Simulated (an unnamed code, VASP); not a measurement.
# Ni (linear Ni chain): VASP beside the unnamed code, part 3 of 3

One calculation is typed for both programs; each brings its own data sets. How far apart do they land? The structure shown is the end of the unnamed-code relaxation below.

VASP 6.6.1 and the unnamed code.

So far: Starting point; the unnamed code: relaxation, LDA; VASP: single point, LDA; Side by side; the unnamed code: relaxation, PBE; VASP: single point, PBE.

In doubt: warnings of the run leave room for a lower electronic state (step 8), so energies may not be the lowest and differences between runs may mislead.

## Step 8: unnamed code: relaxation, r2SCAN

Level of this step: the unnamed code beside VASP: Kohn-Sham DFT, plane waves, r2SCAN (unnamed code).

This run makes the geometry at which the two programs are then compared. The cell compared in this pair holds 258.48 Å³, against 240.08 Å³ for the pair before.

The structure compared here is the end of the unnamed-code relaxation.

Input file input.yaml:

```yaml
crystal:
  lattice:
    - [7.5, 0.0, 0.0]
    - [0.0, 7.5, 0.0]
    - [0.0, 0.0, 4.712]
  atoms:
    - { symbol: Ni, position: [0.5, 0.5, 0.0], spin: 1.0 }
    - { symbol: Ni, position: [0.5, 0.5, 0.5], spin: -1.0 }
magnetization:
  spin_polarized: true
kpoints:
  mp_grid: { grid: [1, 1, 17] }
scf:
  occupations: { method: fermi_dirac, width: 0.05 }
hamiltonian:
  xc: r2scan
relax:
  cell: { fix: [a, b, alpha, beta, gamma] }
  max_steps: 60
```

Started as:

```console
> dft run input.yaml --threads 4 --pin off --max-ram 8192MiB --backend cpu --events-out ev --progress --plain --runs-dir out
```

Numbers of over 12 decimals in the logs are rounded to 6 here.

The log of the run:

```text
[...]
Crystal: 2 atoms, lattice volume = 265.050 Å³
Basis set: ecut = 500 eV, 6697 PW (Γ), exchange–correlation on 240×240×144 points (64 copies of the dense FFT grid, shifted against one another)
Bands: 23, of which v1, the nominal top of the filled ones, is band 18 counted from 1 (17 counted from 0)
Symmetry: 16 space group operations
[...]
0.000000      -0.129650       0.000000
        0.000000       0.000000      -0.001803
  P = ⅓ Tr σ = -0.0870 GPa (-0.870 kbar)
--- Relaxed structure (4 steps of the walk, 4 accepted, 1 SCFs on fresh bases) ---
[...]
cell:  # Å, volume = 258.4786 Å³
    - [7.5, 0.0, 0.0]
    - [0.0, 7.5, 0.0]
    - [0.0, 0.0, 4.595175]
  atoms:
    - { symbol: Ni, position: [0.5, 0.5, 0.0] }
    - { symbol: Ni, position: [0.5, 0.5, 0.5] }
[key lines of the parts left out:]
SCF converged after 13 iterations
Magnetization: 0.0000 μB (18.0000 up, 18.0000 down)
Free energy (F): -11684.395917 eV
Fermi energy:    -2.532595 eV
```

It took 38 s on 4 threads of Arm Neoverse V1, shared host.

## Step 9: VASP: single point, r2SCAN

The same cell, functional, mesh and smearing now go to VASP, with its own data sets.

Input file INCAR:

```
SYSTEM = Ni
PREC = Accurate
ENCUT = 660
EDIFF = 1E-06
NELM = 200
ISMEAR = -1
SIGMA = 0.05
LREAL = .FALSE.
ALGO = Normal
METAGGA = R2SCAN
LASPH = .TRUE.
NBANDS = 17
ISPIN = 2
MAGMOM = 1.16 -1.16
LMAXMIX = 4
LORBIT = 11
LWAVE = .FALSE.
LCHARG = .FALSE.
ISIF = 2
GGA_COMPAT = .FALSE.
LMIXTAU = .TRUE.
KPAR = 2
```

Input file POSCAR:

```
Ni
1.0
    7.5000000000      0.0000000000      0.0000000000
    0.0000000000      7.5000000000      0.0000000000
    0.0000000000      0.0000000000      4.5951754423
Ni
2
Direct
    0.5000000000      0.5000000000      0.0000000000
    0.5000000000      0.5000000000      0.5000000000
```

Input file KPOINTS:

```
Automatic mesh
0
Gamma
1 1 17
0 0 0
```

PAW data sets: Ni (PBE family, release 64).

Started as:

```console
> mpirun -np 2 vasp_std
```

The log of the run:

```text
[banner, memory and clock lines left out]
running    2 mpi-ranks, on    1 nodes
[...]
|                                                                             |
|               ----> ADVICE to this user running VASP <----                  |
|                                                                             |
|     You enforced a specific xc type in the INCAR file but a different       |
|     [... a line on the potential file left out ...]
|     I HOPE YOU KNOW WHAT YOU ARE DOING!                                     |
|                                                                             |

 LDA part: xc-table for (None), standard interpolation
 POSCAR, INCAR and KPOINTS ok, starting setup
[...]
entering main loop
       N       E                     dE             d eps       ncg     rms          rms(c)
DAV:   1     0.838384250930E+02    0.83838E+02   -0.74717E+03   612   0.105E+03
DAV:   2    -0.180850454877E+02   -0.10192E+03   -0.93843E+02   621   0.212E+02
DAV:   3    -0.213808956599E+02   -0.32959E+01   -0.32252E+01   693   0.457E+01
DAV:   4    -0.214147142907E+02   -0.33819E-01   -0.33776E-01   669   0.601E+00
[...]
DAV:  33    -0.169423055338E+02   -0.53012E-05   -0.10029E-05   612   0.458E-02    0.173E-03
DAV:  34    -0.169423081976E+02   -0.26638E-05   -0.59802E-06   612   0.352E-02    0.102E-03
DAV:  35    -0.169423087723E+02   -0.57463E-06   -0.42017E-06   596   0.287E-02
   1 F= -.16942309E+02 E0= -.16871347E+02  d E =-.141924E+00  mag=    -0.0000
```

From OUTCAR (step 9):

```text
  Total       -0.1835345     -0.1835345     -4.3391768     -0.0000000      0.0000000      0.0000000
  in kB       -1.1376367     -1.1376367    -26.8963474     -0.0000000      0.0000000      0.0000000
  external PRESSURE =      -9.7238736 kB  Pullay stress =       0.0000000 kB

 POSITION                                       TOTAL-FORCE (eV/Angst)
 -----------------------------------------------------------------------------------
      3.75000      3.75000      0.00000         0.000000      0.000000     -0.000000
      3.75000      3.75000      2.29759         0.000000      0.000000      0.000000
 -----------------------------------------------------------------------------------
    total drift:                                0.000000     -0.000000     -0.000000

  FREE ENERGIE OF THE ION-ELECTRON SYSTEM (eV)
  ---------------------------------------------------
  free  energy   TOTEN  =       -16.9423087723 eV

  energy  without entropy=      -16.8003848889  energy(sigma->0) =      -16.87134683

 magnetization (x)
# of ion       s       p       d       tot
------------------------------------------
    1        0.093  -0.001   0.568   0.661
    2       -0.093   0.001  -0.568  -0.661
--------------------------------------------------
tot          0.000   0.000   0.000   0.000

[... 1 part as in an earlier step ...]

[... 2 further parts left out ...]
[key lines of the parts left out:]
E-fermi :  -3.7554
```

The magnetic state follows from one typed start and may not be the lowest. SCAN-type functionals tend to overstate the moments of itinerant magnets.

## Step 10: Side by side

What differs besides the data sets and the points named for the pairs above, as far as they apply: VASP starts from the moments at which the unnamed code ended; VASP keeps PBE cores, the unnamed code makes them for the functional; the data sets hold 36 valence electrons in the unnamed code (on its default PAW (the set named soft_2) files) and 20 in VASP; the cutoff is 500 eV in the unnamed code and 660 eV in VASP; site moments are counted in spheres of each program's own size. Total energies have different zeros and are not compared.

Both answers:

| quantity | unnamed code | VASP | difference |
| --- | --- | --- | --- |
| pressure (GPa) | -0.09 | -0.97 | +0.89 |
| moment on Ni1 (μB) | 1.16 | 0.66 | +0.50 |
| moment on Ni2 (μB) | -1.16 | -0.66 | -0.50 |

The two runs ended with unlike total or site moments, perhaps in different magnetic states; the other differences may follow from that, so they don't measure the programs' precision.

## Step 11: What came out

| Property | Result |
| --- | --- |
| difference in pressure (single point, LDA) | -0.0086 GPa |
| difference in pressure (single point, PBE) | -0.016 GPa |
| difference in moment on Ni1 (single point, r2SCAN) | 0.50 μB |

In words: The difference in pressure is -0.016 GPa (single point, PBE), within the 1 GPa picked in this series as the mark of a large difference. The data sets hold unlike numbers of valence electrons (36 in the unnamed code and 20 in VASP), so part of the differences may come from the potentials. The runs of the single point, r2SCAN pair ended with unlike moments, so it says little about numerical agreement. What causes the difference of the single point, r2SCAN pair stays open here. How closely two codes agree says nothing of how well the functional describes the real material.

[Lines on the potential files, build, host, timing and source positions are cut from VASP's logs without a mark.]

[Logs are printed without paths, hosts, clocks, repeated set-up lines and the standing remarks that a program may print on its own settings, such as how far it seeks lower states.]

[Hosts, paths, dates, database ids (printed as entryN), source tags and the programs' standing remarks are cut or masked in the printed files.]

[VASP runs that did not converge can be left out without a line of their own.]
